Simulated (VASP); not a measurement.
Computed with PBE GGA with spin-orbit coupling, VASP's PBE PAW potentials (set 64) (plane waves; VASP 6.6.1).

A VASP calculation is set up with these files.

POSCAR:
```
SnGe7
1
    5.8675361558     0.0000000000     0.0000000000
    0.0000000000     5.8675361558     0.0000000000
    0.0000000000     0.0000000000     5.8675361558
Sn Ge
1 7
Direct
  0.0000000000   0.0000000000   1.0000000000
  0.2583706122   0.2583706122   0.2583706122
  0.5000000000   0.5000000000   0.0000000000
  0.7416293878   0.7416293878   0.2583706122
  0.5000000000   1.0000000000   0.5000000000
  0.7416293878   0.2583706122   0.7416293878
  0.0000000000   0.5000000000   0.5000000000
  0.2583706122   0.7416293878   0.7416293878
```

**KPOINTS**
```
Automatic mesh
0
Gamma
4 4 4
0 0 0
```

### INCAR
```
SYSTEM = SnGe7
PREC = Accurate
ENCUT = 400
EDIFF = 1E-6
NELM = 100
ALGO = Normal
LREAL = .FALSE.
LASPH = .TRUE.
ISMEAR = 0
SIGMA = 0.05
GGA = PE
LMAXMIX = 4
LWAVE = .TRUE.
LCHARG = .FALSE.
LSORBIT = .TRUE.
MAGMOM = 0 0 0 0 0 0 0 0 0 0 0 0 0 0 0 0 0 0 0 0 0 0 0 0
GGA_COMPAT = .FALSE.
```

POTCAR, in this order: Sn_d Ge_d (PBE.64 set). Program: vasp_ncl.

Output

**OUTCAR**
```
 ion  position               nearest neighbor table
   1  0.000  0.000  0.000-   2 2.63   4 2.63   6 2.63   8 2.63
   2  0.258  0.258  0.258-   3 2.51   5 2.51   7 2.51   1 2.63
   3  0.500  0.500  0.000-   2 2.51   4 2.51   6 2.51   8 2.51
   4  0.742  0.742  0.258-   3 2.51   5 2.51   7 2.51   1 2.63
   5  0.500  0.000  0.500-   2 2.51   4 2.51   6 2.51   8 2.51
   6  0.742  0.258  0.742-   3 2.51   5 2.51   7 2.51   1 2.63
   7  0.000  0.500  0.500-   2 2.51   4 2.51   6 2.51   8 2.51
   8  0.258  0.742  0.742-   3 2.51   5 2.51   7 2.51   1 2.63
  LATTYP: Found a simple cubic cell.
 ALAT       =     5.8675361558
 Subroutine PRICEL returns:
 Original cell was already a primitive cell.
 Subroutine GETGRP returns: Found 24 space group operations
The static configuration has the point symmetry T_d .
The dynamic configuration has the point symmetry T_d .
The overall configuration has the point symmetry T_d .
 Subroutine INISYM returns: Found 24 space group operations
 Subroutine IBZKPT returns following result:
 Found     11 irreducible k-points:

 Following reciprocal coordinates:
            Coordinates               Weight
  0.000000  0.000000  0.000000      1.000000
  0.250000  0.000000  0.000000      6.000000
...
```

File OSZICAR:
```
       N       E                     dE             d eps       ncg     rms          rms(c)
DAV:   1     0.152593096870E+04    0.15259E+04   -0.41597E+04  3434   0.380E+03
DAV:   2     0.323397241146E+03   -0.12025E+04   -0.11584E+04  2948   0.102E+03
DAV:   3     0.610593528503E+01   -0.31729E+03   -0.30086E+03  3042   0.276E+02
DAV:   4    -0.335918133864E+02   -0.39698E+02   -0.38069E+02  3408   0.106E+02
DAV:   5    -0.355513496709E+02   -0.19595E+01   -0.19384E+01  3236   0.247E+01    0.633E+00
DAV:   6    -0.354053014202E+02    0.14605E+00   -0.64673E-01  4844   0.698E+00    0.356E+00
DAV:   7    -0.353076485601E+02    0.97653E-01   -0.26386E-01  3242   0.363E+00    0.113E+00
DAV:   8    -0.353118609594E+02   -0.42124E-02   -0.27080E-02  4022   0.155E+00    0.301E-01
DAV:   9    -0.353147557254E+02   -0.28948E-02   -0.75410E-03  3350   0.682E-01    0.108E-01
DAV:  10    -0.353156183871E+02   -0.86266E-03   -0.99808E-04  3516   0.201E-01    0.459E-02
DAV:  11    -0.353158649678E+02   -0.24658E-03   -0.30633E-04  3244   0.109E-01    0.171E-02
DAV:  12    -0.353158910303E+02   -0.26062E-04   -0.34307E-05  3232   0.547E-02    0.104E-02
DAV:  13    -0.353158969737E+02   -0.59434E-05   -0.75847E-06  3260   0.159E-02    0.355E-03
DAV:  14    -0.353158985735E+02   -0.15998E-05   -0.21098E-06  2292   0.187E-02    0.136E-03
DAV:  15    -0.353158988067E+02   -0.23314E-06   -0.19468E-07  1836   0.403E-03
   1 F= -.35315899E+02 E0= -.35315022E+02  d E =-.175416E-02  mag=    -0.0000     0.0000    -0.0000
```

File OUTCAR:
```
------------------------ aborting loop because EDIFF is reached ----------------------------------------
  FORCE on cell =-STRESS in cart. coord.  units (eV):
  Direction    XX          YY          ZZ          XY          YZ          ZX
  --------------------------------------------------------------------------------------
  Total        0.1529912      0.1529912      0.1529912     -0.0000000      0.0000000     -0.0000000
  in kB        1.2134161      1.2134161      1.2134161     -0.0000000      0.0000000     -0.0000000
  external PRESSURE =       1.2134161 kB  Pullay stress =       0.0000000 kB
  volume of cell :      202.01
      direct lattice vectors                 reciprocal lattice vectors
     5.867536156  0.000000000  0.000000000     0.170429286  0.000000000  0.000000000
     0.000000000  5.867536156  0.000000000     0.000000000  0.170429286  0.000000000
     0.000000000  0.000000000  5.867536156     0.000000000  0.000000000  0.170429286
 POSITION                                       TOTAL-FORCE (eV/Angst)
 -----------------------------------------------------------------------------------
      0.00000      0.00000      0.00000         0.000000      0.000000     -0.000000
      1.51600      1.51600      1.51600        -0.003444     -0.003444     -0.003444
      2.93377      2.93377      0.00000         0.000000      0.000000     -0.000000
      4.35154      4.35154      1.51600         0.003444      0.003444     -0.003444
      2.93377      0.00000      2.93377         0.000000      0.000000     -0.000000
      4.35154      1.51600      4.35154         0.003444     -0.003444      0.003444
      0.00000      2.93377      2.93377         0.000000      0.000000     -0.000000
      1.51600      4.35154      4.35154        -0.003444      0.003444      0.003444
 -----------------------------------------------------------------------------------
    total drift:                                0.000000      0.000000      0.000000
  FREE ENERGIE OF THE ION-ELECTRON SYSTEM (eV)
  ---------------------------------------------------
  free  energy   TOTEN  =       -35.3158988067 eV

  energy  without entropy=      -35.3141446467  energy(sigma->0) =      -35.31502173

 Ion:    1  E_soc:     -0.1096807

 Ion:    2  E_soc:     -0.0187049

 Ion:    3  E_soc:     -0.0183318

 Ion:    4  E_soc:     -0.0187049

 Ion:    5  E_soc:     -0.0183318

 Ion:    6  E_soc:     -0.0187049

 Ion:    7  E_soc:     -0.0183318

 Ion:    8  E_soc:     -0.0187049
```
(Selected blocks of OUTCAR.)
